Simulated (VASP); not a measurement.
# CaSi (P6_3/mmc) in VASP: single point with PBE

Aim: the single point of CaSi with PBE.

Everything below comes from runs of VASP 6.6.1. Logs are shortened: lines on timing, memory, paths and dates and some standing lists are left out, and cuts for length are marked.

## 1. The cell of the first run

It takes space group P6_3/mmc (No. 194, hexagonal). The conventional cell has a = 5.015 Å, b = 5.015 Å, c = 5.001 Å, α = 90.00°, β = 90.00°, γ = 120.00°. Within 3.9 Å of Ca (site symmetry -6m2) lie 9 Si at 2.90 to 3.83 Å and 6 Ca at 3.83 Å. Si (site symmetry -6m2) has 2 Si at 2.50 Å and 3 Ca at 2.90 Å within 3.3 Å.

The cell was generated, and may not be a known phase.

## 2. Single point, PBE

The input, INCAR:

```
ALGO = Normal ; EDIFF = 1E-6
ENCUT = 500 ; GGA = PE
GGA_COMPAT = False ; ISIF = 2
ISMEAR = 0 ; LASPH = True
LCHARG = False ; LREAL = False
LWAVE = False ; NBANDS = 22
NELM = 120 ; PREC = Accurate
SIGMA = 0.1
```

The input, KPOINTS:

```
k-points
0
Gamma
  6 6 4
```

The input, POSCAR:

```
CaSi
1.0
    5.0151470271      0.0000000034      0.0000000000
   -2.5075735165      4.3432447275      0.0000000000
    0.0000000000      0.0000000000      5.0005567104
Ca Si
2 2
Direct
    0.3333333333      0.6666666667      0.7500061774
    0.6666666667      0.3333333333      0.2499938226
    0.0000000000      0.0000000000      0.7499931548
    0.0000000000      0.0000000000      0.2500068452
```

Potentials or basis: VASP PAW PBE potentials, release 64 (Ca_sv, Si).

Started as:

```bash
$ cat potpaw_PBE.64/Ca_sv/POTCAR potpaw_PBE.64/Si/POTCAR > POTCAR
$ mpirun -np 1 vasp_std > vasp.out
```

OUTCAR:

```text
EDIFF = 1E-6
   ENCUT = 500
   GGA = PE
   ISIF = 2
   ISMEAR = 0
   LASPH = True
   LREAL = False
   NELM = 120
   PREC = Accurate

 ion  position               nearest neighbor table
   1  0.333  0.667  0.750-   3 2.90   3 2.90   3 2.90
   2  0.667  0.333  0.250-   4 2.90   4 2.90   4 2.90
   3  0.000  0.000  0.750-   4 2.50   4 2.50   1 2.90   1 2.90   1 2.90
   4  0.000  0.000  0.250-   3 2.50   3 2.50   2 2.90   2 2.90   2 2.90

  LATTYP: Found a hexagonal cell.
 ALAT       =     5.0151470271
 C/A-ratio  =     0.9970907500

  Lattice vectors:

 A1 = (   5.0151470271,   0.0000000034,   0.0000000000)
 A2 = (  -2.5075735165,   4.3432447275,   0.0000000000)
 A3 = (   0.0000000000,   0.0000000000,   5.0005567104)

Analysis of symmetry for initial positions (statically):
=====================================================================
 Subroutine PRICEL returns:
 Original cell was already a primitive cell.

 Routine SETGRP: Setting up the symmetry group for a
 hexagonal supercell.

 Subroutine GETGRP returns: Found 12 space group operations
 (whereof 12 operations were pure point group operations)
 out of a pool of 24 trial point group operations.

The static configuration has the point symmetry D_3d.

Analysis of symmetry for dynamics (positions and initial velocities):
=====================================================================
 Subroutine PRICEL returns:
 Original cell was already a primitive cell.

 Routine SETGRP: Setting up the symmetry group for a
 hexagonal supercell.

 Subroutine GETGRP returns: Found 12 space group operations
 (whereof 12 operations were pure point group operations)
 out of a pool of 24 trial point group operations.

The dynamic configuration has the point symmetry D_3d.

 Subroutine INISYM returns: Found 12 space group operations
 (whereof 12 operations are pure point group operations),
 and found     1 'primitive' translations

----------------------------------------------------------------------------------------

                                     Primitive cell

  volume of cell :     108.9222

  direct lattice vectors                    reciprocal lattice vectors
     5.015147027  0.000000003  0.000000000     0.199395949  0.115121305  0.000000000
    -2.507573516  4.343244728  0.000000000    -0.000000000  0.230242609  0.000000000
     0.000000000  0.000000000  5.000556710     0.000000000  0.000000000  0.199977734

  length of vectors
     5.015147027  5.015147027  5.000556710     0.230242609  0.230242609  0.199977734

  position of ions in fractional coordinates (direct lattice)
     0.333333333  0.666666667  0.750006177
     0.666666667  0.333333333  0.249993823
     0.000000000  0.000000000  0.749993155
     0.000000000  0.000000000  0.250006845

  ion indices of the primitive-cell ions
   primitive index   ion index
                 1           1
                 2           2
                 3           3
                 4           4

----------------------------------------------------------------------------------------

 KPOINTS: k-points

Automatic generation of k-mesh.
 Grid dimensions read from file:
 generate k-points for:    6    6    4

 Generating k-lattice:

  Cartesian coordinates                     Fractional coordinates (reciprocal lattice)
     0.033232658  0.019186884  0.000000000     0.166666667  0.000000000  0.000000000
    -0.000000000  0.038373768  0.000000000     0.000000000  0.166666667  0.000000000
     0.000000000  0.000000000  0.049994434     0.000000000  0.000000000  0.250000000

  Length of vectors
     0.038373768  0.038373768  0.049994434

  Shift w.r.t. Gamma in fractional coordinates (k-lattice)
     0.000000000  0.000000000  0.000000000

 Subroutine IBZKPT returns following result:
 ===========================================

 Found     24 irreducible k-points:

 Following reciprocal coordinates:
            Coordinates               Weight
  0.000000  0.000000  0.000000      1.000000
  0.166667 -0.000000  0.000000      6.000000
  0.333333  0.000000  0.000000      6.000000
  0.500000  0.000000  0.000000      3.000000
  0.166667  0.166667  0.000000      6.000000
  0.333333  0.166667  0.000000     12.000000
[... 16 lines left out ...]
  0.333333  0.166667  0.500000     12.000000
  0.333333  0.333333  0.500000      2.000000
   k-points           NKPTS =     24   k-points in BZ     NKDIM =     24   number of bands    NBANDS=     22
   number of dos      NEDOS =    301   number of ions     NIONS =      4
   total plane-waves  NPLWV =  57600
   dimension x,y,z NGX =    40 NGY =   40 NGZ =   36
   dimension x,y,z NGXF=    80 NGYF=   80 NGZF=   72
   ions per type =               2   2
   NGX,Y,Z   is equivalent  to a cutoff of  13.26, 13.26, 11.97 a.u.
   NGXF,Y,Z  is equivalent  to a cutoff of  26.52, 26.52, 23.94 a.u.
 SYSTEM =  unknown system
   PREC   = accura    normal or accurate (medium, high low for compatibility)
   ISTART =      0    job   : 0-new  1-cont  2-samecut
   ICHARG =      2    charge: 1-file 2-atom 10-const
   ISPIN  =      1    spin polarized calculation?
   LNONCOLLINEAR =      F non collinear calculations
   LSORBIT =      F    spin-orbit coupling
   LASPH  =      T    aspherical Exc in radial PAW
   ENCUT  =  500.0 eV  36.75 Ry    6.06 a.u.   9.14  9.14  9.12*2*pi/ulx,y,z
   NELM   =    120;   NELMIN=  2; NELMDL= -5     # of ELM steps
   EDIFF  = 0.1E-05   stopping-criterion for ELM
   LREAL  =      F    real-space projection
   EDIFFG = 0.1E-04   stopping-criterion for IOM
   NSW    =      0    number of steps for IOM
   IBRION =     -1    ionic relax: 0-MD 1-quasi-New 2-CG
   NFREE  =      0    steps in history (QN), initial steepest desc. (CG)
   ISIF   =      2    stress and relaxation
   ISYM   =      2    0-nonsym 1-usesym 2-fastsym
   POTIM  = 0.5000    time-step for ionic-motion
   TEBEG  =    0.0;   TEEND  =   0.0 temperature during run
   PSTRESS=    0.0 pullay stress
   NELECT =      28.0000    total number of electrons
   NUPDOWN=      -1.0000    fix difference up-down
   EMIN   =  10.00;   EMAX   =-10.00  energy-range for DOS
   EFERMI =   0.00;   METHOD = LEGACY
   ISMEAR =     0;   SIGMA  =   0.10  broadening in eV -4-tet -1-fermi 0-gaus
   EFERMI_NEDOS =   21; number of points for ismear=-14 and -15
   IALGO  =     38    algorithm
   IMIX   =      4    mixing-type and parameters
     AMIX     =   0.40;   BMIX     =  1.00
     AMIX_MAG =   1.60;   BMIX_MAG =  1.00
  volume/ion in A,a.u.               =      27.23       183.76
  Fermi-wavevector in a.u.,A,eV,Ry     =   1.040931  1.967075 14.742429  1.083538
  Thomas-Fermi vector in A             =   2.175529
   LORBIT       =      0    0 simple, 1 ext, 2 COOP (PROOUT), +10 PAW based schemes
   GGA     = PE    functional components
   LHFCALC =     F    Hartree Fock is set to
   AEXX    =    0.0000 exact exchange contribution
   IVDW    =     0    specifies the selected vdW correction
   LEPSILON=     F    determine dielectric tensor
   LRPA    =     F    only Hartree local field effects (RPA)
 non-spin polarized calculation
 Gauss-broadening in eV      SIGMA  =   0.10
  energy-cutoff  :      500.00
  volume of cell :      108.92
 maximum number of plane-waves:      2786
 NGX is ok and might be reduce to    40
   NGX = 19   NGY = 19   NGZ = 19

 number of electron      27.9999999 magnetization

 Free energy of the ion-electron system (eV)
  ---------------------------------------------------
  ext. energy  EPLUGINS =         0.00000000
  ---------------------------------------------------
  free energy    TOTEN  =       -15.15509935 eV

  energy without entropy =      -15.13618165  energy(sigma->0) =      -15.14564050

 E-fermi :   3.7965     XC(G=0):  -8.7497

 val. band max:        3.7174607082   @ k =   0.3333   0.1667   0.0000
 cond. band min:       3.8104326254   @ k =   0.3333   0.1667   0.2500
 fundamental gap:      0.0929719172
 Fermi energy:         3.7964980729

 k-point     1 :       0.0000    0.0000    0.0000
  band No.  band energies     occupation
      1     -37.5615      2.00000
      2     -37.5428      2.00000
      3     -18.6695      2.00000
      4     -18.5972      2.00000
      5     -18.5972      2.00000
      6     -18.5667      2.00000
[... 14 lines left out ...]
     21       6.9255      0.00000
     22       7.1958      0.00000

 k-point     2 :       0.1667   -0.0000    0.0000
  band No.  band energies     occupation
      1     -37.5603      2.00000
      2     -37.5438      2.00000
      3     -18.6633      2.00000
      4     -18.6014      2.00000
      5     -18.5987      2.00000
      6     -18.5725      2.00000
[... 14 lines left out ...]
     21       7.0875      0.00000
     22       7.4663      0.00000

 k-point     3 :       0.3333    0.0000    0.0000
  band No.  band energies     occupation
      1     -37.5573      2.00000
      2     -37.5465      2.00000
      3     -18.6471      2.00000
      4     -18.6088      2.00000
      5     -18.6025      2.00000
      6     -18.5879      2.00000
[... 14 lines left out ...]
     21       7.5534      0.00000
     22       7.5655      0.00000

 k-point     4 :       0.5000    0.0000    0.0000
  band No.  band energies     occupation
      1     -37.5549      2.00000
      2     -37.5487      2.00000
      3     -18.6343      2.00000
      4     -18.6122      2.00000
      5     -18.6051      2.00000
      6     -18.6003      2.00000
[... 14 lines left out ...]
     21       7.1097      0.00000
     22       7.5039      0.00000

 k-point     5 :       0.1667    0.1667    0.0000
  band No.  band energies     occupation
      1     -37.5582      2.00000
      2     -37.5457      2.00000
      3     -18.6519      2.00000
      4     -18.6111      2.00000
      5     -18.5965      2.00000
      6     -18.5834      2.00000
[... 417 lines left out ...]
 k-point    22 :       0.1667    0.1667    0.5000
  band No.  band energies     occupation
      1     -37.5518      2.00000
      2     -37.5518      2.00000
      3     -18.6461      2.00000
      4     -18.6461      2.00000
      5     -18.5716      2.00000
      6     -18.5716      2.00000
[... 14 lines left out ...]
     21       6.9437      0.00000
     22       6.9438      0.00000

 k-point    23 :       0.3333    0.1667    0.5000
  band No.  band energies     occupation
      1     -37.5517      2.00000
      2     -37.5517      2.00000
      3     -18.6558      2.00000
      4     -18.6558      2.00000
      5     -18.5751      2.00000
      6     -18.5751      2.00000
[... 14 lines left out ...]
     21       7.1355      0.00000
     22       7.1359      0.00000

 k-point    24 :       0.3333    0.3333    0.5000
  band No.  band energies     occupation
      1     -37.5516      2.00000
      2     -37.5516      2.00000
      3     -18.6576      2.00000
      4     -18.6576      2.00000
      5     -18.5792      2.00000
      6     -18.5792      2.00000
[... 14 lines left out ...]
     21       7.3797      0.00000
     22       7.3802      0.00000

------------------------ aborting loop because EDIFF is reached ----------------------------------------

  FORCE on cell =-STRESS in cart. coord.  units (eV):
  Direction    XX          YY          ZZ          XY          YZ          ZX
  --------------------------------------------------------------------------------------
  -------------------------------------------------------------------------------------
  Total        0.0792954      0.0792954     -0.0004605     -0.0000000      0.0000000      0.0000000
  in kB        1.1663852      1.1663852     -0.0067735     -0.0000000      0.0000000      0.0000000
  external PRESSURE =       0.7753323 kB  Pullay stress =       0.0000000 kB

 VOLUME and BASIS-vectors are now :
 -----------------------------------------------------------------------------
  energy-cutoff  :      500.00
  volume of cell :      108.92
      direct lattice vectors                 reciprocal lattice vectors
     5.015147027  0.000000003  0.000000000     0.199395949  0.115121305  0.000000000
    -2.507573516  4.343244728  0.000000000    -0.000000000  0.230242609  0.000000000
     0.000000000  0.000000000  5.000556710     0.000000000  0.000000000  0.199977734

 POSITION                                       TOTAL-FORCE (eV/Angst)
 -----------------------------------------------------------------------------------
     -0.00000      2.89550      3.75045         0.000000     -0.000000     -0.000040
      2.50757      1.44775      1.25011        -0.000000      0.000000      0.000040
      0.00000      0.00000      3.75038         0.000000      0.000000      0.000323
      0.00000      0.00000      1.25017         0.000000      0.000000     -0.000323
 -----------------------------------------------------------------------------------
    total drift:                               -0.000000      0.000000     -0.000000

  FREE ENERGIE OF THE ION-ELECTRON SYSTEM (eV)
  ---------------------------------------------------
  free  energy   TOTEN  =       -15.1550993513 eV

  energy  without entropy=      -15.1361816493  energy(sigma->0) =      -15.14564050
```

Wall time 1.8 min (1 thread of Intel Xeon 8481C, shared host); peak memory 0.24 GiB.

Results:

```yaml
Free_energy: -15.1551 eV
Pressure: 0.1 GPa
Band_gap_on_the_k_mesh: zero (bands 14 and 15 overlap by 0.99 eV)
```

The gap in the log of VASP goes by the Fermi energy; the results here count the filled bands.